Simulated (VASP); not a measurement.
These are revTPSS meta-GGA, VASP's PBE PAW potentials (set 64) (plane waves; VASP) values and carry that method's errors.

A VASP calculation is set up with these files.

File KPOINTS:
```
Automatic mesh
0
Gamma
1 1 1
0 0 0
```

### POSCAR
```
Mn atom
1
   12.0000000000     0.0000000000     0.0000000000
    0.0000000000    12.5000000000     0.0000000000
    0.0000000000     0.0000000000    13.0000000000
Mn
1
Direct
  0.0000000000   0.0000000000   0.0000000000
```

### INCAR
```
ALGO  =  All
EDIFF  =  1E-6
ENCUT  =  520
ISMEAR  =  0
ISPIN  =  2
ISYM  =  0
LASPH  =  .TRUE.
LCHARG  =  .FALSE.
LMAXMIX  =  4
LMIXTAU  =  .TRUE.
LORBIT  =  10
LREAL  =  .FALSE.
LWAVE  =  .FALSE.
MAGMOM  =  5
METAGGA  =  RTPSS
NELM  =  200
NUPDOWN  =  5
PREC  =  Normal
SIGMA  =  0.01
SYSTEM  =  Mn atom
```

POTCAR, in this order: Mn_pv (PBE.64 set). Program: vasp_gam. Read from the step before: WAVECAR.

What VASP printed:

OSZICAR:
```
       N       E                     dE             d eps       ncg     rms           ort
SDA:   1    -0.273537645990E+01   -0.27354E+01    0.00000E+00    13   0.628E+00   0.000E+00
CGA:   2    -0.294934649400E+01   -0.21397E+00   -0.21467E+00    13   0.526E+00  -0.415E-02
CGA:   3    -0.300653025445E+01   -0.57184E-01   -0.57265E-01    13   0.149E+00  -0.326E-02
CGA:   4    -0.302357398108E+01   -0.17044E-01   -0.17035E-01    13   0.278E-01  -0.937E-03
CGA:   5    -0.302734692344E+01   -0.37729E-02   -0.37764E-02    13   0.849E-02   0.385E-04
CGA:   6    -0.302875353601E+01   -0.14066E-02   -0.14077E-02    13   0.322E-02   0.461E-04
CGA:   7    -0.302934999659E+01   -0.59646E-03   -0.59650E-03    13   0.144E-02   0.169E-04
CGA:   8    -0.302968399816E+01   -0.33400E-03   -0.33379E-03    13   0.863E-03   0.478E-05
CGA:   9    -0.302987834009E+01   -0.19434E-03   -0.19335E-03    13   0.335E-03   0.309E-04
CGA:  10    -0.302994773851E+01   -0.69398E-04   -0.69237E-04    13   0.932E-04   0.283E-04
CGA:  11    -0.302996687680E+01   -0.19138E-04   -0.19180E-04    13   0.216E-04   0.849E-05
CGA:  12    -0.302997265426E+01   -0.57775E-05   -0.58562E-05    13   0.728E-05  -0.146E-05
SDA:  13    -0.302997445457E+01   -0.18003E-05   -0.23161E-05    13   0.536E-05  -0.365E-05
CGA:  14    -0.302997536709E+01   -0.91251E-06   -0.92316E-06    13   0.974E-06   0.258E-06
   1 F= -.30299754E+01 E0= -.30299754E+01  d E =-.114624E-34  mag=     5.0000
```

File OUTCAR:
```
------------------------ aborting loop because EDIFF is reached ----------------------------------------
  FORCE on cell =-STRESS in cart. coord.  units (eV):
  Direction    XX          YY          ZZ          XY          YZ          ZX
  --------------------------------------------------------------------------------------
  Total       -0.0840588     -0.0795412     -0.0789963      0.0000000      0.0000708      0.0000802
  in kB       -0.0690652     -0.0653533     -0.0649057      0.0000000      0.0000581      0.0000659
  external PRESSURE =      -0.0664414 kB  Pullay stress =       0.0000000 kB
  volume of cell :     1950.00
      direct lattice vectors                 reciprocal lattice vectors
    12.000000000  0.000000000  0.000000000     0.083333333  0.000000000  0.000000000
     0.000000000 12.500000000  0.000000000     0.000000000  0.080000000  0.000000000
     0.000000000  0.000000000 13.000000000     0.000000000  0.000000000  0.076923077
 POSITION                                       TOTAL-FORCE (eV/Angst)
 -----------------------------------------------------------------------------------
      0.00000      0.00000      0.00000         0.000000     -0.000000      0.000000
 -----------------------------------------------------------------------------------
    total drift:                                0.000000     -0.000000      0.000000
  FREE ENERGIE OF THE ION-ELECTRON SYSTEM (eV)
  ---------------------------------------------------
  free  energy   TOTEN  =        -3.0299753671 eV

  energy  without entropy=       -3.0299753671  energy(sigma->0) =       -3.02997537

 total charge

# of ion       s       p       d       tot
------------------------------------------
    1        0.536   5.975   4.689  11.200

 magnetization (x)

# of ion       s       p       d       tot
------------------------------------------
    1        0.028  -0.001   4.689   4.717
```
(Selected blocks of OUTCAR.)

File OUTCAR:
```
 val. band max:       -4.3624007907   @ k =   0.0000   0.0000   0.0000

 cond. band min:      -3.2939543606   @ k =   0.0000   0.0000   0.0000


 Fermi energy:        -5.3384971812

 spin component 1

 k-point     1 :       0.0000    0.0000    0.0000
  band No.  band energies     occupation
      1     -56.7235      1.00000
      2     -56.7232      1.00000
      3     -56.7229      1.00000
      4      -8.2903      1.00000
      5      -8.2901      1.00000
      6      -8.2900      1.00000
      7      -8.2899      1.00000
      8      -8.2895      1.00000
      9      -5.4247      1.00000
     10      -1.4000      0.00000
     11      -1.3979      0.00000
     12      -1.3946      0.00000
     13      -0.1269      0.00000

 Fermi energy:        -4.2489694630

 spin component 2

 k-point     1 :       0.0000    0.0000    0.0000
  band No.  band energies     occupation
      1     -51.4356      1.00000
      2     -51.4352      1.00000
      3     -51.4351      1.00000
      4      -4.3624      1.00000
      5      -3.2940      0.00000
      6      -3.2939      0.00000
      7      -3.2939      0.00000
      8      -3.2937      0.00000
      9      -3.2934      0.00000
     10      -0.9434      0.00000
     11      -0.9379      0.00000
     12      -0.9305      0.00000
     13      -0.1457      0.00000
```

The filled levels are those of 3d5 4s2 with five unpaired electrons, the known ground-state configuration of the Mn atom.

The cell is a free atom in a box.
